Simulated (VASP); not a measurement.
# Cs2LiSbF6 (P1) in VASP: single point with PBE

Aim: the single point of Cs2LiSbF6 with PBE.

Everything below comes from runs of VASP 6.6.1. Logs are shortened: lines on timing, memory, paths and dates and some standing lists are left out, and cuts for length are marked.

## Step 1: The crystal as given

The typed cell holds 10 atoms: a = 6.253 Å, b = 6.245 Å, c = 5.194 Å, α = 89.75°, β = 89.15°, γ = 59.70°.

The cell was built by a generator and needn't be a form met in nature.

## Step 2: Single point, PBE

Input file INCAR:

```
ALGO = Fast ; EDIFF = 1E-6
ENCUT = 520 ; GGA = PE
ISIF = 2 ; ISMEAR = -1
LASPH = True ; LCHARG = False
LREAL = False ; LWAVE = False
NBANDS = 45 ; NELM = 100
PREC = Accurate ; SIGMA = 0.1
```

Input file KPOINTS:

```
Automatic mesh
0
Gamma
  4 4 4
  0.5 0 0.5
```

Input file POSCAR:

```
Cs2LiSbF6
1.0
    3.1142554900      5.4221812800      0.0469541700
   -3.1066618300      5.4177961400      0.0136577200
    0.0270999000      0.0284811900      5.1936208300
Li Cs F Sb
1 2 6 1
Direct
    0.0205810000      0.9964590000      0.5067620000
    0.3106440000      0.3802530000      0.2627040000
    0.6906270000      0.6507630000      0.7284720000
    0.1417750000      0.1532820000      0.7559160000
    0.7341080000      0.1138580000      0.7429180000
    0.1237990000      0.7063210000      0.7402010000
    0.2549120000      0.8780980000      0.2336690000
    0.8736910000      0.8686670000      0.2452190000
    0.8724810000      0.2354750000      0.2235620000
    0.0530160000      0.9748720000      0.0122920000
```

Potentials or basis: VASP PAW PBE potentials, release 64 (Li_sv, Cs_sv, F, Sb).

Launch:

```sh
$ cat potpaw_PBE.64/Li_sv/POTCAR potpaw_PBE.64/Cs_sv/POTCAR potpaw_PBE.64/F/POTCAR potpaw_PBE.64/Sb/POTCAR > POTCAR
$ mpirun -np 1 vasp_std > vasp.out
```

OUTCAR:

```text
EDIFF = 1E-6
   ENCUT = 520
   GGA = PE
   ISIF = 2
   ISMEAR = -1
   LASPH = True
   LREAL = False
   NELM = 100
   PREC = Accurate

 ion  position               nearest neighbor table
   1  0.021  0.996  0.507-   7 1.89   5 1.97   9 1.97   6 2.00   4 2.00   8 2.03  10 2.57  10 2.63

   2  0.311  0.380  0.263-  10 3.47
   3  0.691  0.651  0.728-
   4  0.142  0.153  0.756-  10 1.98   1 2.00
   5  0.734  0.114  0.743-   1 1.97  10 2.24
   6  0.124  0.706  0.740-   1 2.00  10 2.06
   7  0.255  0.878  0.234-  10 1.60   1 1.89
   8  0.874  0.869  0.245-  10 1.97   1 2.03
   9  0.872  0.235  0.224-  10 1.80   1 1.97
  10  0.053  0.975  0.012-   7 1.60   9 1.80   8 1.97   4 1.98   6 2.06   5 2.24   1 2.57   1 2.63
                             2 3.47

  Warning from LATTYP: Got some problem with cell dimensions!
  Tried to take original basis but could not verify dimensions!
  LATTYP: Found a triclinic cell.
 ALAT       =     6.2530665904
 B/A-ratio  =     0.9948731365
 C/A-ratio  =     0.8305956044
 COS(alpha) =     0.0105736666
 COS(beta)  =     0.0148624729
 COS(gamma) =     0.4986806759

  Lattice vectors:

 A1 = (  -3.1142554900,  -5.4221812800,  -0.0469541700)
 A2 = (  -6.2209173200,  -0.0043851400,  -0.0332964500)
 A3 = (  -0.0270999000,  -0.0284811900,  -5.1936208300)

Analysis of symmetry for initial positions (statically):
=====================================================================
 Subroutine PRICEL returns:
 Original cell was already a primitive cell.

 Routine SETGRP: Setting up the symmetry group for a
 triclinic supercell.

 Subroutine GETGRP returns: Found  1 space group operations
 (whereof  1 operations were pure point group operations)
 out of a pool of  2 trial point group operations.

The static configuration has the point symmetry C_1 .

Analysis of symmetry for dynamics (positions and initial velocities):
=====================================================================
 Subroutine PRICEL returns:
 Original cell was already a primitive cell.

 Routine SETGRP: Setting up the symmetry group for a
 triclinic supercell.

 Subroutine GETGRP returns: Found  1 space group operations
 (whereof  1 operations were pure point group operations)
 out of a pool of  2 trial point group operations.

The dynamic configuration has the point symmetry C_1 .

 Subroutine INISYM returns: Found  1 space group operations
 (whereof  1 operations are pure point group operations),
 and found     1 'primitive' translations

----------------------------------------------------------------------------------------

                                     Primitive cell

  volume of cell :     175.1045

  direct lattice vectors                    reciprocal lattice vectors
     3.114255490  5.422181280  0.046954170     0.160690236  0.092146061 -0.001343787
    -3.106661830  5.417796140  0.013657720    -0.160814884  0.092361909  0.000332618
     0.027099900  0.028481190  5.193620830    -0.001029862 -0.001075954  0.192555172

  length of vectors
     6.253066590  6.245322191  5.193769624     0.185240531  0.185451502  0.192560932

  position of ions in fractional coordinates (direct lattice)
     0.020581000  0.996459000  0.506762000
     0.310644000  0.380253000  0.262704000
     0.690627000  0.650763000  0.728472000
     0.141775000  0.153282000  0.755916000
     0.734108000  0.113858000  0.742918000
     0.123799000  0.706321000  0.740201000
     0.254912000  0.878098000  0.233669000
     0.873691000  0.868667000  0.245219000
     0.872481000  0.235475000  0.223562000
     0.053016000  0.974872000  0.012292000

  ion indices of the primitive-cell ions
   primitive index   ion index
                 1           1
                 2           2
                 3           3
                 4           4
                 5           5
                 6           6
                 7           7
                 8           8
                 9           9
                10          10

----------------------------------------------------------------------------------------

 KPOINTS: Automatic mesh

Automatic generation of k-mesh.
 Grid dimensions read from file:
 generate k-points for:    4    4    4

 Generating k-lattice:

  Cartesian coordinates                     Fractional coordinates (reciprocal lattice)
     0.040172559  0.023036515 -0.000335947     0.250000000 -0.000000000  0.000000000
    -0.040203721  0.023090477  0.000083154    -0.000000000  0.250000000 -0.000000000
    -0.000257465 -0.000268988  0.048138793     0.000000000  0.000000000  0.250000000

  Length of vectors
     0.046310133  0.046362876  0.048140233

  Shift w.r.t. Gamma in fractional coordinates (k-lattice)
     0.500000000  0.000000000  0.500000000

 Subroutine IBZKPT returns following result:
 ===========================================

 Found     32 irreducible k-points:

 Following reciprocal coordinates:
            Coordinates               Weight
  0.125000  0.000000  0.125000      2.000000
  0.375000  0.000000  0.125000      2.000000
 -0.375000 -0.000000  0.125000      2.000000
 -0.125000 -0.000000  0.125000      2.000000
  0.125000  0.250000  0.125000      2.000000
  0.375000  0.250000  0.125000      2.000000
[... 16 lines left out ...]
 -0.375000  0.250000  0.375000      2.000000
 -0.125000  0.250000  0.375000      2.000000
 [... further k-points ...]
   k-points           NKPTS =     32   k-points in BZ     NKDIM =     32   number of bands    NBANDS=     45
   number of dos      NEDOS =    301   number of ions     NIONS =     10
   total plane-waves  NPLWV =  92160
   dimension x,y,z NGX =    48 NGY =   48 NGZ =   40
   dimension x,y,z NGXF=    96 NGYF=   96 NGZF=   80
   ions per type =               1   2   6   1
   NGX,Y,Z   is equivalent  to a cutoff of  12.76, 12.78, 12.80 a.u.
   NGXF,Y,Z  is equivalent  to a cutoff of  25.52, 25.55, 25.61 a.u.
 SYSTEM =  unknown system
   PREC   = accura    normal or accurate (medium, high low for compatibility)
   ISTART =      0    job   : 0-new  1-cont  2-samecut
   ICHARG =      2    charge: 1-file 2-atom 10-const
   ISPIN  =      1    spin polarized calculation?
   LNONCOLLINEAR =      F non collinear calculations
   LSORBIT =      F    spin-orbit coupling
   LASPH  =      T    aspherical Exc in radial PAW
   ENCUT  =  520.0 eV  38.22 Ry    6.18 a.u.  11.63 11.61  9.66*2*pi/ulx,y,z
   NELM   =    100;   NELMIN=  2; NELMDL= -5     # of ELM steps
   EDIFF  = 0.1E-05   stopping-criterion for ELM
   LREAL  =      F    real-space projection
   EDIFFG = 0.1E-04   stopping-criterion for IOM
   NSW    =      0    number of steps for IOM
   IBRION =     -1    ionic relax: 0-MD 1-quasi-New 2-CG
   NFREE  =      0    steps in history (QN), initial steepest desc. (CG)
   ISIF   =      2    stress and relaxation
   ISYM   =      2    0-nonsym 1-usesym 2-fastsym
   POTIM  = 0.5000    time-step for ionic-motion
   TEBEG  =    0.0;   TEEND  =   0.0 temperature during run
   PSTRESS=    0.0 pullay stress
   NELECT =      68.0000    total number of electrons
   NUPDOWN=      -1.0000    fix difference up-down
   EMIN   =  10.00;   EMAX   =-10.00  energy-range for DOS
   EFERMI =   0.00;   METHOD = LEGACY
   ISMEAR =    -1;   SIGMA  =   0.10  broadening in eV -4-tet -1-fermi 0-gaus
   EFERMI_NEDOS =   21; number of points for ismear=-14 and -15
   IALGO  =     68    algorithm
   IMIX   =      4    mixing-type and parameters
     AMIX     =   0.40;   BMIX     =  1.00
     AMIX_MAG =   1.60;   BMIX_MAG =  1.00
  volume/ion in A,a.u.               =      17.51       118.17
  Fermi-wavevector in a.u.,A,eV,Ry     =   1.194388  2.257066 19.409555  1.426562
  Thomas-Fermi vector in A             =   2.330379
   LORBIT       =      0    0 simple, 1 ext, 2 COOP (PROOUT), +10 PAW based schemes
   GGA     = PE    functional components
   LHFCALC =     F    Hartree Fock is set to
   AEXX    =    0.0000 exact exchange contribution
   IVDW    =     0    specifies the selected vdW correction
   LEPSILON=     F    determine dielectric tensor
   LRPA    =     F    only Hartree local field effects (RPA)
 non-spin polarized calculation
 RMM-DIIS sequential band-by-band and
  energy-cutoff  :      520.00
  volume of cell :      175.10
 maximum number of plane-waves:      4733
 NGX is ok and might be reduce to    48
   NGX = 23   NGY = 23   NGZ = 19

 number of electron      68.0000012 magnetization

 Free energy of the ion-electron system (eV)
  ---------------------------------------------------
  ext. energy  EPLUGINS =         0.00000000
  ---------------------------------------------------
  free energy    TOTEN  =       -37.24715013 eV

  energy without entropy =      -37.24710762  energy(sigma->0) =      -37.24712888

 E-fermi :   5.5718     XC(G=0):  -8.9613

 val. band max:        4.5370317980   @ k =   0.3750  -0.2500   0.3750
 cond. band min:       6.5781869446   @ k =  -0.3750  -0.0000   0.1250
 fundamental gap:      2.0411551466
 Fermi energy:         5.5718482659

 k-point     1 :       0.1250    0.0000    0.1250
  band No.  band energies     occupation
      1     -42.3701      2.00000
      2     -24.8493      2.00000
      3     -22.4789      2.00000
      4     -21.0547      2.00000
      5     -20.9511      2.00000
      6     -20.1476      2.00000
[... 37 lines left out ...]
     44      10.0600      0.00000
     45      10.5714      0.00000

 k-point     2 :       0.3750    0.0000    0.1250
  band No.  band energies     occupation
      1     -42.3702      2.00000
      2     -24.8474      2.00000
      3     -22.4814      2.00000
      4     -21.0544      2.00000
      5     -20.9438      2.00000
      6     -20.1427      2.00000
[... 37 lines left out ...]
     44      10.1988      0.00000
     45      10.5017      0.00000

 k-point     3 :      -0.3750   -0.0000    0.1250
  band No.  band energies     occupation
      1     -42.3702      2.00000
      2     -24.8474      2.00000
      3     -22.4813      2.00000
      4     -21.0555      2.00000
      5     -20.9427      2.00000
      6     -20.1428      2.00000
[... 997 lines left out ...]
     44      10.2232      0.00000
     45      10.4741      0.00000

 k-point    24 :      -0.1250    0.2500    0.3750
  band No.  band energies     occupation
      1     -42.3703      2.00000
      2     -24.8454      2.00000
      3     -22.4767      2.00000
      4     -21.0443      2.00000
      5     -20.9374      2.00000
      6     -20.1732      2.00000
[... 37 lines left out ...]
     44      10.1877      0.00000
     45      10.6694      0.00000

 [... further k-points ...]
[... 5 lines left out ...]
  --------------------------------------------------------------------------------------
  -------------------------------------------------------------------------------------
  Total       31.3478501     23.0494248     42.0757250      2.0588950      8.3041231      9.0943257
  in kB      286.8275976    210.8983912    384.9858632     18.8385454     75.9813411     83.2115623
  external PRESSURE =     294.2372840 kB  Pullay stress =       0.0000000 kB

 VOLUME and BASIS-vectors are now :
 -----------------------------------------------------------------------------
  energy-cutoff  :      520.00
  volume of cell :      175.10
      direct lattice vectors                 reciprocal lattice vectors
     3.114255490  5.422181280  0.046954170     0.160690236  0.092146061 -0.001343787
    -3.106661830  5.417796140  0.013657720    -0.160814884  0.092361909  0.000332618
     0.027099900  0.028481190  5.193620830    -0.001029862 -0.001075954  0.192555172

 POSITION                                       TOTAL-FORCE (eV/Angst)
 -----------------------------------------------------------------------------------
     -3.01783      5.52464      2.64651        -0.607610     -0.719806      1.097269
     -0.20677      3.75198      1.38416         1.004778     -0.353827      0.273446
      0.14883      7.29115      3.82472        -0.127550      0.119233     -0.196745
     -0.01419      1.62071      3.93469        -0.806705      3.665850     -2.970200
      1.95261      4.61849      3.89446        -1.644341     -0.480060     -0.770119
     -1.78870      4.51905      3.85978         2.596278     -2.047836     -2.783680
     -1.92776      6.14619      1.23755        13.983583      9.129333     17.547157
      0.02889      9.45056      1.32646        -0.145906     -3.172163      1.839044
      1.99165      6.01287      1.20528        -6.269957      2.743594      4.267643
     -2.86316      5.56947      0.07964        -7.982570     -8.884316    -18.303815
 -----------------------------------------------------------------------------------
    total drift:                               -0.000240     -0.000818      0.000879

  FREE ENERGIE OF THE ION-ELECTRON SYSTEM (eV)
  ---------------------------------------------------
  free  energy   TOTEN  =       -37.2471501319 eV

  energy  without entropy=      -37.2471076210  energy(sigma->0) =      -37.24712888
```

Wall time 10 min (1 thread of Intel Xeon Platinum 8559C (Emerald Rapids), shared host); peak memory 0.42 GiB.

What came out:

```
Free energy            : -37.2472 eV
Largest force          : 24.224 eV/Å
Band gap on the k mesh : 2.04 eV, indirect (least direct gap 2.31 eV)
```

Forces on the atoms (eV/Å):
```
Li   -0.608  -0.720   1.097
Cs    1.005  -0.354   0.273
Cs   -0.128   0.119  -0.197
F    -0.807   3.666  -2.970
F    -1.644  -0.480  -0.770
F     2.596  -2.048  -2.784
F    13.984   9.129  17.547
F    -0.146  -3.172   1.839
F    -6.270   2.744   4.268
Sb   -7.983  -8.884 -18.304
```

Levels at points of the mesh, in eV from the valence-band top:
| k point | band 31 | band 32 | band 33 | band 34 | band 35 | band 36 | band 37 | band 38 |
| --- | --- | --- | --- | --- | --- | --- | --- | --- |
| (0.12, 0.00, 0.12) | -5.33 | -4.98 | -4.59 | -0.73 | 2.17 | 2.77 | 2.86 | 3.34 |

Caveat: the cutoff is under 1.25 times the usual one of these potentials, so pressure, stress and relaxed cells hold a basis-set (Pulay) error; the pressure on the cell as given is tens of GPa; spin-orbit coupling is left out, which moves the levels of the heavy elements; forces of over 1 eV/Å show positions far from the minimum, so gaps and moduli don't describe the material at rest. A hybrid or GW would open this gap; PBE tends to underestimate it.
